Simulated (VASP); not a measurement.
Computed with PBE GGA, VASP's PBE PAW potentials (set 64) (plane waves; VASP).

A VASP calculation is set up with these files.

**INCAR**
```
ALGO = Normal
LVHAR = .True.
NELMIN = 4
DIPOL = 0.5 0.5 0.5
SIGMA = 0.05
LORBIT = 11
IDIPOL = 3
LWAVE = .False.
NELM = 100   # most electronic steps
ISMEAR = 0   # Gaussian
LASPH = .True.
LREAL = .False.   # projection in real space or not
EDIFF = 1E-6   # SCF stop (eV)
GGA = PE   # PBE
LMAXMIX = 4   # l cut-off of mixed one-centre charges
LCHARG = .False.
ENCUT = 400   # plane-wave cut-off (eV)
LDIPOL = .True.
SYSTEM = AgI(110) slab
PREC = Normal
```

### POSCAR
```
AgI(110) slab
1
    7.6539395512     0.0000000000     0.0000000000
    0.0000000000     8.1125375884     0.0000000000
    0.0000000000     0.0000000000    24.6740057926
Ag I
8 8
Direct
  0.0290805072   0.8601239118   0.6145763176
  0.5290805072   0.6398760882   0.6145763176
  0.9892191916   0.4295537495   0.5511586193
  0.4892191916   0.0704462505   0.5511586193
  0.9892191916   0.9295537495   0.4488413807
  0.4892191916   0.5704462505   0.4488413807
  0.0290805072   0.3601239118   0.3854236824
  0.5290805072   0.1398760882   0.3854236824
  0.3665344823   0.9263087301   0.6480353965
  0.8665344823   0.5736912699   0.6480353965
  0.3651658190   0.4115437613   0.5462449926
  0.8651658190   0.0884562387   0.5462449926
  0.3651658190   0.9115437613   0.4537550074
  0.8651658190   0.5884562387   0.4537550074
  0.3665344823   0.4263087301   0.3519646035
  0.8665344823   0.0736912699   0.3519646035
```

KPOINTS:
```
Automatic mesh
0
G
  3 3 1
0 0 0
```

POTCAR, in this order: Ag I (PBE.64 set). Program: vasp_std. Read from the step before: WAVECAR.

The resulting files:

File OUTCAR:
```
 ion  position               nearest neighbor table
   1  0.029  0.860  0.615-  10 2.76   9 2.76  12 2.80
   2  0.529  0.640  0.615-   9 2.76  10 2.76  11 2.80
   3  0.989  0.430  0.551-  10 2.82  11 2.88  14 2.89  12 2.93
   4  0.489  0.070  0.551-   9 2.82  12 2.88  13 2.89  11 2.93
   5  0.989  0.930  0.449-  16 2.82  13 2.88  12 2.89  14 2.93
   6  0.489  0.570  0.449-  15 2.82  14 2.88  11 2.89  13 2.93
   7  0.029  0.360  0.385-  16 2.76  15 2.76  14 2.80
   8  0.529  0.140  0.385-  15 2.76  16 2.76  13 2.80
   9  0.367  0.926  0.648-   2 2.76   1 2.76   4 2.82
  10  0.867  0.574  0.648-   1 2.76   2 2.76   3 2.82
  11  0.365  0.412  0.546-   2 2.80   3 2.88   6 2.89   4 2.93
  12  0.865  0.088  0.546-   1 2.80   4 2.88   5 2.89   3 2.93
  13  0.365  0.912  0.454-   8 2.80   5 2.88   4 2.89   6 2.93
  14  0.865  0.588  0.454-   7 2.80   6 2.88   3 2.89   5 2.93
  15  0.367  0.426  0.352-   8 2.76   7 2.76   6 2.82
  16  0.867  0.074  0.352-   7 2.76   8 2.76   5 2.82
  LATTYP: Found a simple orthorhombic cell.
 ALAT       =     7.6539395512
 B/A-ratio  =     1.0599166004
 C/A-ratio  =     3.2237001125
 Subroutine PRICEL returns:
 Original cell was already a primitive cell.
 Subroutine GETGRP returns: Found  4 space group operations
The static configuration has the point symmetry C_1 .
 The point group associated with its full space group is C_2v.
The dynamic configuration has the point symmetry C_1 .
 Subroutine INISYM returns: Found  4 space group operations
 Subroutine IBZKPT returns following result:
 Found      4 irreducible k-points:

 Following reciprocal coordinates:
            Coordinates               Weight
  0.000000  0.000000  0.000000      1.000000
  0.333333  0.000000  0.000000      2.000000
  0.000000  0.333333  0.000000      2.000000
  0.333333  0.333333  0.000000      4.000000
   k-points           NKPTS =      4   k-points in BZ     NKDIM =      4   number of bands    NBANDS=     86
   number of dos      NEDOS =    301   number of ions     NIONS =     16
   total plane-waves  NPLWV = 201600
...
```

**OSZICAR**
```
       N       E                     dE             d eps       ncg     rms          rms(c)
DAV:   1    -0.378110129891E+02   -0.37811E+02   -0.29951E-05   750   0.221E-02    0.107E-02
DAV:   2    -0.378110115420E+02    0.14471E-05   -0.57372E-06   662   0.112E-02    0.372E-03
DAV:   3    -0.378110109381E+02    0.60395E-06   -0.10441E-06   474   0.388E-03    0.283E-03
DAV:   4    -0.378110108414E+02    0.96668E-07   -0.85063E-07   406   0.280E-03
   1 F= -.37811011E+02 E0= -.37811011E+02  d E =-.314160E-13
```

**OUTCAR**
```
------------------------ aborting loop because EDIFF is reached ----------------------------------------
  FORCE on cell =-STRESS in cart. coord.  units (eV):
  Direction    XX          YY          ZZ          XY          YZ          ZX
  --------------------------------------------------------------------------------------
  Total       -0.1980598     -1.1866429     -0.5646205      0.0000000      0.0000000      0.0000000
  in kB       -0.2071217     -1.2409355     -0.5904536      0.0000000      0.0000000      0.0000000
  external PRESSURE =      -0.6795036 kB  Pullay stress =       0.0000000 kB
  volume of cell :     1532.08
      direct lattice vectors                 reciprocal lattice vectors
     7.653939551  0.000000000  0.000000000     0.130651672  0.000000000  0.000000000
     0.000000000  8.112537588  0.000000000     0.000000000  0.123265993  0.000000000
     0.000000000  0.000000000 24.674005793     0.000000000  0.000000000  0.040528482
 POSITION                                       TOTAL-FORCE (eV/Angst)
 -----------------------------------------------------------------------------------
      0.22258      6.97779     15.16406        -0.009635     -0.011404     -0.005072
      4.04955      5.19102     15.16406        -0.009635      0.011404     -0.005072
      7.57142      3.48477     13.59929        -0.006708      0.002076     -0.002536
      3.74445      0.57150     13.59929        -0.006708     -0.002076     -0.002536
      7.57142      7.54104     11.07471        -0.006708      0.002076      0.002536
      3.74445      4.62777     11.07471        -0.006708     -0.002076      0.002536
      0.22258      2.92152      9.50995        -0.009635     -0.011404      0.005072
      4.04955      1.13475      9.50995        -0.009635      0.011404      0.005072
      2.80543      7.51471     15.98963         0.009050      0.009219      0.004410
      6.63240      4.65409     15.98963         0.009050     -0.009219      0.004410
      2.79496      3.33866     13.47805         0.007293      0.005543     -0.024475
      6.62193      0.71760     13.47805         0.007293     -0.005543     -0.024475
      2.79496      7.39493     11.19595         0.007293      0.005543      0.024475
      6.62193      4.77387     11.19595         0.007293     -0.005543      0.024475
      2.80543      3.45845      8.68438         0.009050      0.009219     -0.004410
      6.63240      0.59782      8.68438         0.009050     -0.009219     -0.004410
 -----------------------------------------------------------------------------------
    total drift:                                0.007376      0.000000     -0.000014
  FREE ENERGIE OF THE ION-ELECTRON SYSTEM (eV)
  ---------------------------------------------------
  free  energy   TOTEN  =       -37.8110108414 eV

  energy  without entropy=      -37.8110108414  energy(sigma->0) =      -37.81101084

 total charge

# of ion       s       p       d       tot
------------------------------------------
    1        0.313   0.191   9.295   9.799
    2        0.313   0.191   9.295   9.799
    3        0.285   0.193   9.301   9.779
    4        0.285   0.193   9.301   9.779
    5        0.285   0.193   9.301   9.779
    6        0.285   0.193   9.301   9.779
    7        0.313   0.191   9.295   9.799
    8        0.313   0.191   9.295   9.799
    9        1.501   2.754   0.027   4.282
   10        1.501   2.754   0.027   4.282
   11        1.500   2.749   0.029   4.277
   12        1.500   2.749   0.029   4.277
   13        1.500   2.749   0.029   4.277
   14        1.500   2.749   0.029   4.277
   15        1.501   2.754   0.027   4.282
   16        1.501   2.754   0.027   4.282
--------------------------------------------------
tot         14.396  23.549  74.603 112.549
```
(Selected blocks of OUTCAR.)

The cell is a thin slab with vacuum, built from AgI (wurtzite): (110) face.
